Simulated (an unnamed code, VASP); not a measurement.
**SnCl2 in two plane-wave programs**

One calculation is typed for both programs; each brings its own data sets. How far apart do they land? The cell is taken from a series of runs on this material, whose earlier steps may have relaxed, scaled, displaced or heated it; both programs get it as it stands.

Program: the unnamed code. Level of theory: plane waves, with VASP 6.6.1 beside it; LDA. Results are calculated unless marked as measured.

**1. Set-up**

The cell holds 3 atoms: 1 Sn and 2 Cl. Its edges and angles: a = 4.136 Å, b = 4.136 Å, c = 29.200 Å, α = 90.0°, β = 90.0°, γ = 120.0°. Vacuum lies along c.

As a file:

```xyz
3
Lattice="4.1358 0.0000 0.0000 -2.0679 3.5817 0.0000 0.0000 0.0000 29.2000" Properties=species:S:1:pos:R:3
Sn    0.0000    0.0000   10.0000
Cl    0.0000    2.3878   11.4880
Cl    2.0679    1.1939    8.5120
```

**2. VASP: zone-centre phonons, LDA**

Second derivatives magnify differences that forces hide, and they need a tight electronic threshold.

Lines of VASP's logs that name or quote its potential files are left out.

File INCAR:

```
SYSTEM = SnCl2
PREC = Accurate
ENCUT = 500
EDIFF = 1E-08
NELM = 120
ISMEAR = 0
SIGMA = 0.01
LREAL = .FALSE.
ALGO = Normal
GGA = PW92
NBANDS = 20
LORBIT = 11
LWAVE = .FALSE.
LCHARG = .FALSE.
ISIF = 2
IBRION = 8
LASPH = .TRUE.
GGA_COMPAT = .FALSE.
EFERMI = MIDGAP
NELMDL = -8
KPAR = 2
```

File POSCAR:

```
SnCl2
1.0
    4.1358248817      0.0000000000      0.0000000000
   -2.0679124409      3.5817294132      0.0000000000
    0.0000000000      0.0000000000     29.2000000000
Sn Cl
1 2
Direct
    0.0000000000      0.0000000000      0.3424657534
    0.3333333333      0.6666666667      0.3934246581
    0.6666666667      0.3333333333      0.2915068488
```

File KPOINTS:

```
Automatic mesh
0
Gamma
9 9 1
0 0 0
```

The projector-augmented-wave data sets are Sn_d and Cl (LDA family, release 64).

Run with:

```console
$ mpirun -np 2 vasp_std
```

Numbers of over 12 decimals in the logs are rounded to 6 here.

The log of the run:

```text
[banner, memory and clock lines left out]
running    2 mpi-ranks, on    1 nodes
 distrk:  each k-point on    1 cores,    2 groups
 distr:  one band on    1 cores,    1 groups

 POSCAR found type information on POSCAR SnCl
 POSCAR found :  2 types and       3 ions
|                                                                             |
|               ----> ADVICE to this user running VASP <----                  |
|                                                                             |
|     You enforced a specific xc type in the INCAR file but a different       |
|     [... a line on the potential file left out ...]
|     I HOPE YOU KNOW WHAT YOU ARE DOING!                                     |
|                                                                             |

 LDA part: xc-table for (Slater(with rela. corr.)+PW92), standard interpolation
 POSCAR, INCAR and KPOINTS ok, starting setup
 FFT: planning ... GRIDC
 FFT: planning ... GRID_SOFT
 FFT: planning ... GRID
 WAVECAR not read
 entering main loop
       N       E                     dE             d eps       ncg     rms          rms(c)
DAV:   1     0.218096008205E+03    0.21810E+03   -0.10571E+04   576   0.993E+02
DAV:   2     0.233535579059E+02   -0.19474E+03   -0.18962E+03   684   0.225E+02
DAV:   3    -0.108036481336E+02   -0.34157E+02   -0.33958E+02   604   0.101E+02
DAV:   4    -0.120700423776E+02   -0.12664E+01   -0.12628E+01   624   0.257E+01
DAV:   5    -0.120937268259E+02   -0.23684E-01   -0.23682E-01   552   0.385E+00
DAV:   6    -0.120950060530E+02   -0.12792E-02   -0.12792E-02   652   0.921E-01
DAV:   7    -0.120950954880E+02   -0.89435E-04   -0.89435E-04   652   0.197E-01
DAV:   8    -0.120950959470E+02   -0.45898E-06   -0.45892E-06   660   0.154E-02    0.582E+00
DAV:   9    -0.116580091412E+02    0.43709E+00   -0.11952E+00   716   0.684E+00    0.357E+00
DAV:  10    -0.116351138624E+02    0.22895E-01   -0.22216E-01   552   0.234E+00    0.127E+00
DAV:  11    -0.116314671809E+02    0.36467E-02   -0.30851E-02   556   0.133E+00    0.189E-01
DAV:  12    -0.116313979223E+02    0.69259E-04   -0.20484E-03   604   0.310E-01    0.887E-02
DAV:  13    -0.116315371813E+02   -0.13926E-03   -0.24310E-04   600   0.772E-02    0.480E-02
DAV:  14    -0.116317343939E+02   -0.19721E-03   -0.85928E-05   624   0.554E-02    0.100E-02
[...]
DAV:  22    -0.116320593366E+02   -0.65517E-06   -0.61337E-08   504   0.102E-03    0.515E-04
DAV:  23    -0.116320595110E+02   -0.17445E-06   -0.76391E-09   500   0.388E-04    0.190E-04
DAV:  24    -0.116320596826E+02   -0.17157E-06   -0.30693E-09   412   0.427E-04    0.551E-05
DAV:  25    -0.116320598376E+02   -0.15500E-06   -0.14705E-09   408   0.176E-04    0.113E-04
DAV:  26    -0.116320598962E+02   -0.58581E-07    0.13138E-10   420   0.118E-04    0.942E-05
DAV:  27    -0.116320599401E+02   -0.43930E-07    0.45666E-10   364   0.597E-05    0.188E-05
DAV:  28    -0.116320599613E+02   -0.21258E-07    0.46880E-10   388   0.576E-05    0.420E-05
DAV:  29    -0.116320599663E+02   -0.49440E-08    0.59987E-10   340   0.328E-05
   1 F= -.11632060E+02 E0= -.11632060E+02  d E =0.000000E+00
 Linear response reoptimize wavefunctions to high precision
DAV:   1    -0.116320599703E+02   -0.40650E-08    0.60667E-10   400   0.232E-05
DAV:   2    -0.116320599703E+02    0.96406E-10    0.59475E-10   360   0.939E-06
 Linear response DOF=           4
 Linear response progress:
  Degree of freedom:   1/  4
       N       E                     dE             d eps       ncg     rms          rms(c)
RMM:   1    -0.215436779059E+00   -0.21544E+00    0.19407E-01  1232   0.922E+00
RMM:   2    -0.219863925962E+00   -0.44271E-02   -0.14459E-02  1784   0.788E-01    0.814E-02
RMM:   3    -0.219603182549E+00    0.26074E-03   -0.12568E-03  1888   0.231E-01    0.451E-02
RMM:   4    -0.219317858826E+00    0.28532E-03   -0.14742E-04  1931   0.802E-02    0.156E-02
RMM:   5    -0.219267795774E+00    0.50063E-04   -0.15892E-05  2054   0.277E-02    0.529E-03
RMM:   6    -0.219281591412E+00   -0.13796E-04   -0.19837E-06  2012   0.100E-02    0.214E-03
RMM:   7    -0.219286572529E+00   -0.49811E-05   -0.28294E-07  2103   0.398E-03    0.130E-03
RMM:   8    -0.219286891868E+00   -0.31934E-06   -0.17498E-08  1993   0.206E-03    0.294E-04
RMM:   9    -0.219286503926E+00    0.38794E-06   -0.53752E-08  2140   0.858E-04    0.674E-05
RMM:  10    -0.219286783463E+00   -0.27954E-06   -0.34293E-08  2118   0.423E-04    0.223E-05
RMM:  11    -0.219286947576E+00   -0.16411E-06    0.17378E-08  2165   0.211E-04    0.109E-05
RMM:  12    -0.219286939035E+00    0.85408E-08   -0.45445E-08  2143   0.113E-04    0.348E-06
 first order change of Fermi-energy   0.58222E-05
 force on displaced ion       1 direction 1 :  -0.914   0.000   0.000
 Linear response progress:
  Degree of freedom:   2/  4
       N       E                     dE             d eps       ncg     rms          rms(c)
RMM:   1    -0.238152876693E+00   -0.23815E+00    0.27292E-01   622   0.994E+00
RMM:   2    -0.242232994821E+00   -0.40801E-02   -0.16157E-02   873   0.815E-01    0.149E-01
RMM:   3    -0.241617516003E+00    0.61548E-03   -0.18054E-03   971   0.257E-01    0.119E-01
RMM:   4    -0.241536747603E+00    0.80768E-04   -0.19725E-04   945   0.933E-02    0.692E-02
RMM:   5    -0.241572313544E+00   -0.35566E-04   -0.82579E-05   961   0.503E-02    0.167E-02
RMM:   6    -0.241640468673E+00   -0.68155E-04   -0.99187E-06  1008   0.179E-02    0.682E-03
RMM:   7    -0.241678104274E+00   -0.37636E-04   -0.14403E-06   968   0.706E-03    0.178E-03
RMM:   8    -0.241675964548E+00    0.21397E-05   -0.98505E-07   967   0.364E-03    0.783E-04
RMM:   9    -0.241681822112E+00   -0.58576E-05   -0.30700E-07   948   0.187E-03    0.445E-04
RMM:  10    -0.241684818512E+00   -0.29964E-05   -0.26895E-07   944   0.152E-03    0.164E-04
RMM:  11    -0.241685452250E+00   -0.63374E-06   -0.18287E-07   969   0.880E-04    0.145E-04
RMM:  12    -0.241684405164E+00    0.10471E-05   -0.25293E-08   961   0.521E-04    0.723E-05
RMM:  13    -0.241684137551E+00    0.26761E-06    0.13119E-07   966   0.346E-04    0.621E-05
RMM:  14    -0.241684542993E+00   -0.40544E-06   -0.18931E-07   979   0.222E-04    0.172E-05
RMM:  15    -0.241684697597E+00   -0.15460E-06    0.34001E-08   991   0.142E-04    0.253E-05
RMM:  16    -0.241684605760E+00    0.91837E-07    0.52853E-08   981   0.887E-05    0.705E-06
RMM:  17    -0.241684580163E+00    0.25597E-07   -0.31683E-08   999   0.495E-05    0.379E-06
RMM:  18    -0.241684565386E+00    0.14777E-07   -0.55988E-09   930   0.402E-05    0.272E-06
RMM:  19    -0.241684573363E+00   -0.79765E-08    0.23558E-08   944   0.267E-05    0.879E-07
 first order change of Fermi-energy   0.30110E-03
 force on displaced ion       1 direction 3 :  -0.000  -0.000  -7.311
 Linear response progress:
  Degree of freedom:   3/  4
       N       E                     dE             d eps       ncg     rms          rms(c)
RMM:   1    -0.186805447561E+00   -0.18681E+00    0.30738E-02  3735   0.227E+00
RMM:   2    -0.186221483942E+00    0.58396E-03   -0.30620E-03  2987   0.428E-01    0.833E-02
RMM:   3    -0.186583782458E+00   -0.36230E-03   -0.30166E-04  2987   0.137E-01    0.336E-02
RMM:   4    -0.186864242465E+00   -0.28046E-03   -0.10433E-04  3011   0.668E-02    0.980E-03
RMM:   5    -0.186913039037E+00   -0.48797E-04   -0.21766E-05  3212   0.303E-02    0.476E-03
RMM:   6    -0.186894939613E+00    0.18099E-04   -0.46823E-06  3270   0.114E-02    0.151E-03
RMM:   7    -0.186897602480E+00   -0.26629E-05   -0.20846E-06  3395   0.558E-03    0.128E-03
RMM:   8    -0.186896628745E+00    0.97374E-06    0.59105E-07  3471   0.137E-03    0.159E-03
RMM:   9    -0.186902776009E+00   -0.61473E-05   -0.22319E-06  3097   0.136E-03    0.358E-04
RMM:  10    -0.186902340721E+00    0.43529E-06   -0.75714E-07  3426   0.418E-04    0.177E-04
RMM:  11    -0.186901693604E+00    0.64712E-06    0.14911E-06  3329   0.139E-04    0.107E-04
RMM:  12    -0.186901561585E+00    0.13202E-06   -0.38307E-07  3336   0.889E-05    0.189E-05
RMM:  13    -0.186901671578E+00   -0.10999E-06    0.77937E-08  3535   0.501E-05    0.124E-05
RMM:  14    -0.186901686905E+00   -0.15327E-07    0.24753E-07  3411   0.312E-05    0.245E-06
RMM:  15    -0.186901676562E+00    0.10342E-07    0.49419E-09  2962   0.236E-05    0.240E-06
RMM:  16    -0.186901672420E+00    0.41422E-08   -0.10502E-09  2943   0.199E-05    0.722E-07
 first order change of Fermi-energy   0.35912E-04
 force on displaced ion       2 direction 1 :  -1.775   0.000   0.001
 Linear response progress:
  Degree of freedom:   4/  4
       N       E                     dE             d eps       ncg     rms          rms(c)
RMM:   1    -0.223454630806E+00   -0.22345E+00    0.15312E-02  1079   0.226E+00
RMM:   2    -0.222522334043E+00    0.93230E-03   -0.29803E-03   913   0.424E-01    0.134E-01
RMM:   3    -0.222595459935E+00   -0.73126E-04   -0.40165E-04   857   0.157E-01    0.700E-02
RMM:   4    -0.222705495308E+00   -0.11004E-03   -0.14646E-04   971   0.722E-02    0.266E-02
RMM:   5    -0.222712303558E+00   -0.68083E-05   -0.28865E-05   941   0.352E-02    0.926E-03
RMM:   6    -0.222661073392E+00    0.51230E-04   -0.72459E-06   886   0.164E-02    0.301E-03
RMM:   7    -0.222646380412E+00    0.14693E-04   -0.11539E-06   948   0.815E-03    0.126E-03
RMM:   8    -0.222645663524E+00    0.71689E-06   -0.73217E-07   915   0.402E-03    0.681E-04
RMM:   9    -0.222640589145E+00    0.50744E-05   -0.57916E-08   896   0.262E-03    0.297E-04
RMM:  10    -0.222636469495E+00    0.41197E-05    0.35152E-07   953   0.124E-03    0.166E-04
RMM:  11    -0.222632457533E+00    0.40120E-05    0.21592E-06   972   0.107E-03    0.134E-04
RMM:  12    -0.222632378143E+00    0.79390E-07   -0.98753E-07   915   0.608E-04    0.560E-05
RMM:  13    -0.222632168605E+00    0.20954E-06    0.14149E-06  1012   0.276E-04    0.443E-05
RMM:  14    -0.222631986139E+00    0.18247E-06   -0.10257E-07   963   0.260E-04    0.311E-05
RMM:  15    -0.222631918092E+00    0.68047E-07   -0.10099E-07   982   0.140E-04    0.147E-05
RMM:  16    -0.222631861723E+00    0.56369E-07   -0.12323E-08   957   0.117E-04    0.128E-05
RMM:  17    -0.222631830392E+00    0.31331E-07    0.13513E-07  1004   0.623E-05    0.807E-06
RMM:  18    -0.222631795266E+00    0.35126E-07    0.38749E-08   942   0.671E-05    0.499E-06
RMM:  19    -0.222631802202E+00   -0.69362E-08    0.76154E-08   948   0.357E-05    0.282E-06
 first order change of Fermi-energy  -0.98354E+00
 force on displaced ion       2 direction 3 :   0.000  -0.000  -3.868
 Linear response finished
```

OUTCAR, selected parts (step 2):

```text
ion  position               nearest neighbor table
   1  0.000  0.000  0.342-   3 2.81   3 2.81   3 2.81   2 2.81   2 2.81   2 2.81
   2  0.333  0.667  0.393-   1 2.81   1 2.81   1 2.81
   3  0.667  0.333  0.292-   1 2.81   1 2.81   1 2.81

  LATTYP: Found a hexagonal cell.
 ALAT       =     4.1358248817
 C/A-ratio  =     7.0602602468

 Subroutine GETGRP returns: Found 12 space group operations
 (whereof  6 operations were pure point group operations)

The static configuration has the point symmetry C_3v.
 The point group associated with its full space group is D_3d.

 Found     12 irreducible k-points:

   k-points           NKPTS =     12   k-points in BZ     NKDIM =     12   number of bands    NBANDS=     20

   dimension x,y,z NGX =    30 NGY =   30 NGZ =  216
   dimension x,y,z NGXF=    60 NGYF=   60 NGZF=  432

   ENCUT  =  500.0 eV  36.75 Ry    6.06 a.u.   7.54  7.54 53.24*2*pi/ulx,y,z

   NELECT =      28.0000    total number of electrons

 k-points in reciprocal lattice and weights: Automatic mesh
   0.00000000  0.00000000  0.00000000       0.012
   0.11111111  0.00000000  0.00000000       0.074
   0.22222222 -0.00000000  0.00000000       0.074
   0.33333333 -0.00000000  0.00000000       0.074
   0.44444444 -0.00000000  0.00000000       0.074
   0.11111111  0.11111111  0.00000000       0.074
   0.22222222  0.11111111  0.00000000       0.148
   0.33333333  0.11111111  0.00000000       0.148
   0.44444444  0.11111111  0.00000000       0.074
   0.22222222  0.22222222  0.00000000       0.074
   0.33333333  0.22222222  0.00000000       0.148
   0.33333333  0.33333333  0.00000000       0.025

 average (electrostatic) potential at core
       1-110.8322       2-103.5795       3-103.5795

  Total        0.0052479      0.0052479     -0.0074000     -0.0000000     -0.0000000      0.0000000
  in kB        0.0194382      0.0194382     -0.0274098     -0.0000000     -0.0000000      0.0000000
  external PRESSURE =       0.0038222 kB  Pullay stress =       0.0000000 kB

  energy-cutoff  :      500.00
  volume of cell :      432.55
      direct lattice vectors                 reciprocal lattice vectors
     4.135824882  0.000000000  0.000000000     0.241789734  0.139597368  0.000000000
    -2.067912441  3.581729413  0.000000000     0.000000000  0.279194737  0.000000000
     0.000000000  0.000000000 29.200000000     0.000000000  0.000000000  0.034246575

 POSITION                                       TOTAL-FORCE (eV/Angst)
 -----------------------------------------------------------------------------------
      0.00000      0.00000     10.00000        -0.000000      0.000000      0.000000
     -0.00000      2.38782     11.48800        -0.000000     -0.000000      0.010566
      2.06791      1.19391      8.51200         0.000000     -0.000000     -0.010566
 -----------------------------------------------------------------------------------
    total drift:                                0.000000      0.000000     -0.000006

 Eigenvectors and eigenvalues of the dynamical matrix
 ----------------------------------------------------

   1 f  =    6.330545 THz    39.775985 2PiTHz  211.164240 cm-1    26.181017 meV
             X         Y         Z           dx          dy          dz
      0.000000  0.000000 10.000000     0.000000   -0.000000   -0.612867
     -0.000000  2.387820 11.488000     0.000000   -0.000000    0.558746
      2.067912  1.193910  8.512000    -0.000000    0.000000    0.558746

   2 f  =    5.320069 THz    33.426978 2PiTHz  177.458395 cm-1    22.002027 meV
             X         Y         Z           dx          dy          dz
      0.000000  0.000000 10.000000     0.000000   -0.000000    0.000000
     -0.000000  2.387820 11.488000     0.000000   -0.000000    0.707107
      2.067912  1.193910  8.512000    -0.000000    0.000000   -0.707107

   3 f  =    4.628178 THz    29.079703 2PiTHz  154.379414 cm-1    19.140599 meV
             X         Y         Z           dx          dy          dz
      0.000000  0.000000 10.000000     0.000000   -0.000000   -0.000000
     -0.000000  2.387820 11.488000    -0.291167    0.644377    0.000000
      2.067912  1.193910  8.512000     0.291167   -0.644377   -0.000000

   4 f  =    4.628178 THz    29.079703 2PiTHz  154.379414 cm-1    19.140599 meV
             X         Y         Z           dx          dy          dz
      0.000000  0.000000 10.000000    -0.000000    0.000000   -0.000000
     -0.000000  2.387820 11.488000    -0.644377   -0.291167    0.000000
      2.067912  1.193910  8.512000     0.644377    0.291167   -0.000000

   5 f  =    2.221571 THz    13.958544 2PiTHz   74.103642 cm-1     9.187677 meV
             X         Y         Z           dx          dy          dz
      0.000000  0.000000 10.000000    -0.254294    0.562769   -0.000000
     -0.000000  2.387820 11.488000     0.229013   -0.506820   -0.000000
      2.067912  1.193910  8.512000     0.229013   -0.506820   -0.000000

   6 f  =    2.221571 THz    13.958544 2PiTHz   74.103642 cm-1     9.187677 meV
             X         Y         Z           dx          dy          dz
      0.000000  0.000000 10.000000    -0.562769   -0.254294   -0.000000
     -0.000000  2.387820 11.488000     0.506820    0.229013   -0.000000
      2.067912  1.193910  8.512000     0.506820    0.229013   -0.000000

   7 f/i=    0.010858 THz     0.068225 2PiTHz    0.362193 cm-1     0.044906 meV
             X         Y         Z           dx          dy          dz
      0.000000  0.000000 10.000000    -0.000000    0.000000    0.790186
     -0.000000  2.387820 11.488000    -0.000000    0.000000    0.433362
      2.067912  1.193910  8.512000    -0.000000    0.000000    0.433362

   8 f/i=    0.017021 THz     0.106949 2PiTHz    0.567774 cm-1     0.070395 meV
             X         Y         Z           dx          dy          dz
      0.000000  0.000000 10.000000    -0.721899   -0.312231   -0.000000
     -0.000000  2.387820 11.488000    -0.400795   -0.173349   -0.000000
      2.067912  1.193910  8.512000    -0.400795   -0.173349   -0.000000

   9 f/i=    0.017021 THz     0.106949 2PiTHz    0.567774 cm-1     0.070395 meV
             X         Y         Z           dx          dy          dz
      0.000000  0.000000 10.000000    -0.312231    0.721899   -0.000000
     -0.000000  2.387820 11.488000    -0.173349    0.400795   -0.000000
      2.067912  1.193910  8.512000    -0.173349    0.400795   -0.000000

 ELASTIC MODULI CONTR FROM IONIC RELAXATION (kBar)
 Direction    XX          YY          ZZ          XY          YZ          ZX
 --------------------------------------------------------------------------------
 XX         -80.1884    -45.3742    -64.1262      0.0000     30.7527     -0.0000
 YY         -45.3742    -80.1884    -64.1262      0.0000    -30.7527      0.0000
 ZZ         -64.1262    -64.1262    -65.5000      0.0000     -0.0000     -0.0000
 XY           0.0000      0.0000      0.0000    -17.4071      0.0000     27.3840
 YZ          30.7527    -30.7527     -0.0000      0.0000    -54.3299      0.0000
 ZX          -0.0000      0.0000     -0.0000     27.3840      0.0000    -43.0791
 --------------------------------------------------------------------------------
```

[end of part 1 of 2]

[Lines on the potential files, build, host, timing and source positions are cut from VASP's logs without a mark.]

[Logs are printed without paths, hosts, clocks, repeated set-up lines and the standing remarks that a program may print on its own settings, such as how far it seeks lower states.]

[Hosts, paths, dates, database ids (printed as entryN), source tags and the programs' standing remarks are cut or masked in the printed files.]

[VASP runs that did not converge can be left out without a line of their own.]
